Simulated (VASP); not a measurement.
OSZICAR of a VASP run on CsSnI$_{3}$ (cubic perovskite):

File OSZICAR:
```
...
RMM:   8    -0.330886579245E+01   -0.16858E-02   -0.39586E-05  1670   0.287E-02    0.351E-03
RMM:   9    -0.330905412066E+01   -0.18833E-03   -0.27724E-06  1787   0.984E-03    0.146E-03
RMM:  10    -0.330914606038E+01   -0.91940E-04    0.75101E-06  1707   0.379E-03    0.144E-03
RMM:  11    -0.330916232649E+01   -0.16266E-04    0.29759E-06  1839   0.143E-03    0.416E-04
RMM:  12    -0.330917339765E+01   -0.11071E-04   -0.25765E-06  1783   0.613E-04    0.116E-04
RMM:  13    -0.330916525675E+01    0.81409E-05   -0.97707E-08  1795   0.329E-04    0.789E-05
RMM:  14    -0.330916505082E+01    0.20593E-06   -0.42176E-07  1435   0.210E-04    0.135E-05
RMM:  15    -0.330916507795E+01   -0.27132E-07   -0.45567E-08  1105   0.179E-04    0.421E-06
 Linear response to external field, progress :
  Direction:   2
       N       E                     dE             d eps       ncg     rms          rms(c)
RMM:   1    -0.272548514636E+01   -0.27255E+01   -0.95720E+00  1556   0.837E+00
RMM:   2    -0.329886361243E+01   -0.57338E+00   -0.27479E-01  1734   0.173E+00    0.322E+00
RMM:   3    -0.310628484704E+01    0.19258E+00   -0.34724E-01  1513   0.228E+00    0.168E+00
RMM:   4    -0.321445621897E+01   -0.10817E+00   -0.38601E-01  1603   0.238E+00    0.454E-01
RMM:   5    -0.329956584475E+01   -0.85110E-01   -0.16504E-02  1727   0.642E-01    0.601E-02
RMM:   6    -0.330440768225E+01   -0.48418E-02   -0.12829E-03  1869   0.153E-01    0.562E-02
RMM:   7    -0.330714094608E+01   -0.27333E-02   -0.12667E-04  1710   0.499E-02    0.260E-02
RMM:   8    -0.330886169327E+01   -0.17207E-02   -0.38850E-05  1665   0.287E-02    0.357E-03
RMM:   9    -0.330905156463E+01   -0.18987E-03    0.14162E-06  1785   0.986E-03    0.152E-03
RMM:  10    -0.330914475059E+01   -0.93186E-04    0.90625E-06  1715   0.387E-03    0.142E-03
RMM:  11    -0.330916220647E+01   -0.17456E-04    0.34842E-06  1839   0.143E-03    0.366E-04
RMM:  12    -0.330917131677E+01   -0.91103E-05    0.29129E-06  1778   0.626E-04    0.119E-04
RMM:  13    -0.330916386625E+01    0.74505E-05    0.60575E-08  1797   0.339E-04    0.778E-05
RMM:  14    -0.330916331233E+01    0.55392E-06   -0.42454E-07  1450   0.226E-04    0.108E-05
RMM:  15    -0.330916344915E+01   -0.13682E-06    0.48194E-07  1085   0.195E-04    0.474E-06
 Linear response to external field, progress :
  Direction:   3
       N       E                     dE             d eps       ncg     rms          rms(c)
RMM:   1    -0.273562872023E+01   -0.27356E+01   -0.96734E+00  1553   0.836E+00
RMM:   2    -0.329903953417E+01   -0.56341E+00   -0.27387E-01  1737   0.172E+00    0.322E+00
RMM:   3    -0.310637660920E+01    0.19266E+00   -0.34657E-01  1510   0.228E+00    0.168E+00
RMM:   4    -0.321457646652E+01   -0.10820E+00   -0.38750E-01  1598   0.238E+00    0.453E-01
RMM:   5    -0.329924680435E+01   -0.84670E-01   -0.16863E-02  1720   0.642E-01    0.604E-02
RMM:   6    -0.330438907996E+01   -0.51423E-02   -0.12964E-03  1862   0.155E-01    0.558E-02
RMM:   7    -0.330720548182E+01   -0.28164E-02   -0.12934E-04  1709   0.505E-02    0.258E-02
RMM:   8    -0.330885263931E+01   -0.16472E-02   -0.39405E-05  1674   0.283E-02    0.366E-03
RMM:   9    -0.330904807245E+01   -0.19543E-03   -0.71204E-06  1788   0.975E-03    0.150E-03
RMM:  10    -0.330914633114E+01   -0.98259E-04    0.12036E-06  1698   0.403E-03    0.150E-03
RMM:  11    -0.330915765724E+01   -0.11326E-04   -0.18240E-07  1857   0.145E-03    0.353E-04
RMM:  12    -0.330917238397E+01   -0.14727E-04    0.26265E-06  1762   0.632E-04    0.107E-04
RMM:  13    -0.330916454057E+01    0.78434E-05   -0.25137E-08  1800   0.346E-04    0.861E-05
RMM:  14    -0.330916382044E+01    0.72013E-06   -0.18280E-07  1427   0.226E-04    0.186E-05
RMM:  15    -0.330916362910E+01    0.19134E-06    0.42468E-07  1100   0.199E-04    0.658E-06
 Linear response DOF=           4
 Linear response progress:
  Degree of freedom:   1/  4
       N       E                     dE             d eps       ncg     rms          rms(c)
RMM:   1    -0.193375805125E+00   -0.19338E+00    0.82185E-02  1847   0.944E-01
RMM:   2    -0.194819180339E+00   -0.14434E-02   -0.45073E-03  1644   0.215E-01    0.174E-02
RMM:   3    -0.195005654913E+00   -0.18647E-03   -0.30525E-04  1720   0.564E-02    0.887E-03
RMM:   4    -0.195080997057E+00   -0.75342E-04   -0.19233E-05  1746   0.143E-02    0.415E-03
RMM:   5    -0.195125472969E+00   -0.44476E-04   -0.32298E-06  1617   0.555E-03    0.117E-03
RMM:   6    -0.195132691927E+00   -0.72190E-05   -0.43549E-07  1803   0.217E-03    0.701E-04
RMM:   7    -0.195120770434E+00    0.11921E-04   -0.12240E-07  1715   0.111E-03    0.236E-04
RMM:   8    -0.195123337776E+00   -0.25673E-05   -0.15062E-08  1661   0.381E-04    0.945E-05
RMM:   9    -0.195124128858E+00   -0.79108E-06   -0.11470E-08  1689   0.248E-04    0.365E-05
RMM:  10    -0.195123782207E+00    0.34665E-06   -0.30848E-09  1801   0.861E-05    0.166E-05
RMM:  11    -0.195123745929E+00    0.36279E-07   -0.76594E-09  1808   0.417E-05    0.616E-06
RMM:  12    -0.195123717125E+00    0.28804E-07   -0.43965E-09  1849   0.354E-05    0.122E-06
RMM:  13    -0.195123716219E+00    0.90563E-09   -0.66861E-09  1630   0.301E-05    0.542E-07
 Linear response progress:
  Degree of freedom:   2/  4
       N       E                     dE             d eps       ncg     rms          rms(c)
RMM:   1    -0.219508092455E+00   -0.21951E+00    0.26629E-01  1139   0.882E+00
RMM:   2    -0.224209926680E+00   -0.47018E-02   -0.17246E-02  1607   0.633E-01    0.106E-01
RMM:   3    -0.223980278089E+00    0.22965E-03   -0.12548E-03  1731   0.169E-01    0.641E-02
RMM:   4    -0.223602913092E+00    0.37736E-03   -0.11971E-04  1726   0.587E-02    0.129E-02
RMM:   5    -0.223579271375E+00    0.23642E-04   -0.14203E-05  1833   0.193E-02    0.475E-03
RMM:   6    -0.223590708321E+00   -0.11437E-04   -0.18706E-06  1784   0.719E-03    0.221E-03
RMM:   7    -0.223598487722E+00   -0.77794E-05   -0.44579E-07  1751   0.285E-03    0.669E-04
RMM:   8    -0.223595234584E+00    0.32531E-05   -0.21057E-07  1790   0.138E-03    0.124E-04
RMM:   9    -0.223595909774E+00   -0.67519E-06   -0.84654E-08  1893   0.544E-04    0.488E-05
RMM:  10    -0.223596237441E+00   -0.32767E-06   -0.89966E-08  1791   0.257E-04    0.365E-05
RMM:  11    -0.223596152691E+00    0.84750E-07   -0.36644E-08  1890   0.131E-04    0.693E-06
RMM:  12    -0.223596147910E+00    0.47809E-08   -0.22464E-08  1924   0.728E-05    0.662E-06
 Linear response progress:
  Degree of freedom:   3/  4
       N       E                     dE             d eps       ncg     rms          rms(c)
RMM:   1    -0.899994566519E-01   -0.89999E-01    0.56952E-02  2858   0.822E-01
RMM:   2    -0.897919536991E-01    0.20750E-03   -0.18260E-03  2569   0.172E-01    0.404E-02
RMM:   3    -0.899306915242E-01   -0.13874E-03   -0.14822E-04  2743   0.478E-02    0.153E-02
RMM:   4    -0.900308686236E-01   -0.10018E-03   -0.13339E-05  2626   0.132E-02    0.832E-03
RMM:   5    -0.901446366923E-01   -0.11377E-03   -0.84713E-06  2457   0.110E-02    0.315E-03
RMM:   6    -0.901414746136E-01    0.31621E-05   -0.58447E-07  2707   0.388E-03    0.990E-04
RMM:   7    -0.901349949621E-01    0.64797E-05   -0.55296E-08  2585   0.101E-03    0.272E-04
RMM:   8    -0.901365159730E-01   -0.15210E-05   -0.81995E-09  2664   0.356E-04    0.135E-04
RMM:   9    -0.901362370098E-01    0.27896E-06    0.12894E-08  2580   0.162E-04    0.462E-05
RMM:  10    -0.901362771826E-01   -0.40173E-07    0.37662E-08  2718   0.718E-05    0.125E-05
RMM:  11    -0.901363534299E-01   -0.76247E-07   -0.32964E-08  2870   0.343E-05    0.793E-06
RMM:  12    -0.901363341052E-01    0.19325E-07    0.48788E-08  2557   0.234E-05    0.244E-06
RMM:  13    -0.901363248286E-01    0.92766E-08    0.12813E-09  2491   0.218E-05    0.703E-07
 Linear response progress:
  Degree of freedom:   4/  4
       N       E                     dE             d eps       ncg     rms          rms(c)
RMM:   1    -0.887167865713E-01   -0.88717E-01    0.84510E-02  1958   0.886E-01
RMM:   2    -0.887550273617E-01   -0.38241E-04   -0.26449E-03  1688   0.184E-01    0.791E-02
RMM:   3    -0.890554347041E-01   -0.30041E-03   -0.26789E-04  1709   0.584E-02    0.717E-02
RMM:   4    -0.893967289206E-01   -0.34129E-03   -0.60841E-05  1590   0.318E-02    0.119E-02
RMM:   5    -0.894466370793E-01   -0.49908E-04   -0.37559E-06  1834   0.988E-03    0.485E-03
RMM:   6    -0.894472659832E-01   -0.62890E-06   -0.75252E-07  1650   0.382E-03    0.744E-04
RMM:   7    -0.894572716603E-01   -0.10006E-04   -0.78937E-08  1781   0.128E-03    0.612E-04
RMM:   8    -0.894561626020E-01    0.11091E-05    0.48421E-09  1731   0.484E-04    0.121E-04
RMM:   9    -0.894556215633E-01    0.54104E-06    0.52897E-08  1850   0.145E-04    0.336E-05
RMM:  10    -0.894556460305E-01   -0.24467E-07    0.17549E-08  1643   0.849E-05    0.322E-05
RMM:  11    -0.894556666348E-01   -0.20604E-07    0.32111E-08  1898   0.354E-05    0.546E-06
RMM:  12    -0.894557147934E-01   -0.48159E-07   -0.44047E-08  1856   0.220E-05    0.443E-06
RMM:  13    -0.894556994594E-01    0.15334E-07    0.12358E-08  1808   0.167E-05    0.634E-07
RMM:  14    -0.894556961384E-01    0.33210E-08    0.82390E-10  1463   0.154E-05    0.322E-07
 Linear response finished
```

### Question
Which electronic solver shows in the log?

### Answer
It is RMM-DIIS, which VASP uses here to solve the linear-response equations. It doesn't show the ground state's solver: the INCAR had ALGO = Normal, which is blocked Davidson.

### Question
Did the linear-response iterations converge, and is the last E the crystal's total energy?

### Answer
The run finished, and every block shown ended well before NELM = 100 steps. For the four displacements the last change in E is below EDIFF = 1E-8; for the field directions it is still somewhat above. The last E belongs to the response to one displacement and isn't the total energy. None of this tests the 5×5×5 k-mesh, on which the dielectric constant also depends (PBE GGA, plane waves, VASP's PBE PAW potentials (set 64)).

The compound is CsSnI3 in the cubic perovskite structure, the ideal cubic form; the compound distorts at low or room temperature. It was relaxed first.
